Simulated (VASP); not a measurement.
# Converging a slab model of Zr(0001)

Wanted: the error that each setting leaves in the work function or ionisation potential of Zr(0001).

Main program and level: VASP 6.6.1; PBE; plane waves and PAW (Zr_sv), in the first sound run; inputs show where later runs differ.

## 1. Starting point

The cell holds 7 atoms: 7 Zr. Its edges and angles: a = 3.230 Å, b = 3.230 Å, c = 33.436 Å, α = 90.0°, β = 90.0°, γ = 60.0°. Vacuum lies along c.

As a file:

```
Zr
1.0
     3.23000    0.00000    0.00000
     1.61500    2.79726    0.00000
     0.00000    0.00000   33.43617
Zr
7
Direct
  0.00000 0.00000 0.26917
  0.66667 0.66667 0.34611
  0.00000 0.00000 0.42306
  0.66667 0.66667 0.50000
  0.00000 0.00000 0.57694
  0.66667 0.66667 0.65389
  0.00000 0.00000 0.73083
```

## 2. The base run

The base run sets the number that all others are held against.

INCAR

```
SYSTEM = Zr
PREC = Normal
ENCUT = 350
EDIFF = 1E-06
NELM = 120
ISMEAR = 1
SIGMA = 0.1
LREAL = .FALSE.
ALGO = Normal
GGA = PE
NBANDS = 52
LORBIT = 11
LWAVE = .FALSE.
LCHARG = .FALSE.
KPAR = 4
IDIPOL = 3
LDIPOL = .TRUE.
DIPOL = 0.5 0.5 0.5
LVHAR = .TRUE.
LVACPOTAV = .TRUE.
NEDOS = 1500
```

POSCAR

```
Zr
1.0
    3.2300000000      0.0000000000      0.0000000000
    1.6150000000      2.7972620542      0.0000000000
    0.0000000000      0.0000000000     33.4361700000
Zr
7
Direct
    0.0000000000      0.0000000000      0.2691695849
    0.6666666667      0.6666666667      0.3461130566
    0.0000000000      0.0000000000      0.4230565283
    0.6666666667      0.6666666667      0.5000000000
    0.0000000000      0.0000000000      0.5769434717
    0.6666666667      0.6666666667      0.6538869434
    0.0000000000      0.0000000000      0.7308304151
```

KPOINTS

```
Automatic mesh
0
Gamma
9 9 1
0 0 0
```

Potentials, in the order of the species: Zr_sv (PBE family, release 64).

Command:

```sh
$ mpirun -np 4 vasp_std
```

The runs that follow: another mesh, mesh points along a 3, k-mesh 3×3×1; another mesh, mesh points along a 6, k-mesh 6×6×1; another mesh, mesh points along a 12, k-mesh 12×12×1; comparing the runs; another vacuum, vacuum width 5; another vacuum, vacuum width 8; another vacuum, vacuum width 24; A lower cutoff, ENCUT 210; A lower cutoff, ENCUT 280; another smearing width, SIGMA 0.02; another smearing width, SIGMA 0.4; cost and result by level; another level, functional LDA, disp none; another level, functional PBEsol, disp none; another level, functional RPBE, disp none; another level, functional optB88-vdW, disp nonlocal; another level, functional r2SCAN, disp none; all runs together.

Q: Predict the highest filled level below the vacuum.

The base run puts the highest filled level 4.21 eV below the vacuum at the upper face. Among the meshes tried the largest shift is 0.21 eV (mesh 3 x 3, at 0.3 times the cost). The vacuum widths shift it by about 0.01 eV or less. Among the lower cutoffs the largest shift is 0.02 eV (cutoff 210 eV, at 0.37 times the cost). Among the smearing widths the largest shift is -0.02 eV (smearing 0.4 eV, at 0.96 times the cost). With vacuum 5 A and vacuum 8 A no flat vacuum forms, so no level is given there, and the line on vacuum widths holds for the others alone. The functionals span 0.32 eV, from RPBE to LDA. Where the program printed no vacuum level, the number is read from the planar average about a third of the way across the gap. The program warns that it found no field-free region at its default tolerance, also in runs whose level could not be checked against a flat part of the potential; that adds doubt to those levels.

```
highest filled level below the vacuum : 4.21 eV
```

The thickness of the slab was not varied, and the small cell can't reconstruct. Costs come from a shared host, and the base run also writes a finer density of states, so small ratios mean little. All runs hold the atoms as cut and share one family of PAW data sets, so relaxation and each functional's own lattice are left out. LASPH is on in the runs with optB88-vdW and r2SCAN and off in those with LDA, PBE, PBEsol and RPBE, so these rows differ in more than the functional.

Wall times in the study that this comes from, which may hold more runs than are used here (VASP, SCF, Zr, 7 atoms), all on 4 MPI ranks of AMD EPYC 9R45 (Zen 5), shared host:

| level | k-mesh | cutoff | runs | wall time |
| --- | --- | --- | --- | --- |
| PBE | 9×9×1 | 350 eV | 6 | 12 to 30 s each |
| PBE | 3×3×1 | 350 eV | 1 | 7.8 s |
| PBE | 6×6×1 | 350 eV | 1 | 18 s |
| PBE | 12×12×1 | 350 eV | 1 | 39 s |
| PBE | 9×9×1 | 210 eV | 1 | 9.6 s |
| PBE | 9×9×1 | 280 eV | 1 | 17 s |
| LDA | 9×9×1 | 350 eV | 1 | 23 s |
| PBEsol | 9×9×1 | 350 eV | 1 | 25 s |
| RPBE | 9×9×1 | 350 eV | 1 | 25 s |
| optB88-vdW | 9×9×1 | 350 eV | 1 | 81 s |
| r2SCAN | 9×9×1 | 350 eV | 1 | 69 s |

[Lines on the potential files, build, host, timing and source positions are cut from VASP's logs without a mark.]

[Logs are printed without paths, hosts, clocks, repeated set-up lines and the standing remarks that a program may print on its own settings, such as how far it seeks lower states.]

[Hosts, paths, dates, database ids (printed as entryN), source tags and the programs' standing remarks are cut or masked in the printed files.]

[Runs that stopped without an error message from VASP are left out.]

[In band tables of VASP the shares of atoms and orbitals are scaled to a sum of 1 inside the atoms' spheres.]
